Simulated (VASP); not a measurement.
Band gaps of AgI (zinc blende) from VASP (PAW), without and with spin-orbit coupling. Semilocal levels are at their own relaxed cell, hybrids and mBJ at PBE's; 0.00 means no gap at that level.  Unless said otherwise, spin-orbit coupling is left out, though it shifts the bands of the heavy elements here.

The cell of the LDA run:

```xyz
2
Lattice="0.0000 3.1710 3.1710 3.1710 0.0000 3.1710 3.1710 3.1710 0.0000" Properties=species:S:1:pos:R:3 pbc="T T T"
Ag     0.0000     0.0000     0.0000
I      1.5855     1.5855     1.5855
```

```
level   gap without SOC (eV)  gap with SOC (eV)  shift (eV)
------  --------------------  -----------------  ----------
LDA                     1.09                  …           …
PBEsol                  1.20                  …           …
```

What belongs in the gaps?

- PBEsol, gap with SOC (eV): 0.97
- PBEsol, shift (eV): -0.23
- LDA, gap with SOC (eV): 0.86
- LDA, shift (eV): -0.23

Only levels that ran to the end are used. Left out are those held back, those with too coarse a band path, GW runs whose mesh misses a band edge, hybrids' fits of cells that aren't cubic and levels without matching references; a question may draw on a part of the rest.

The compound is AgI in the zinc blende structure, whereas wurtzite is the usual form.
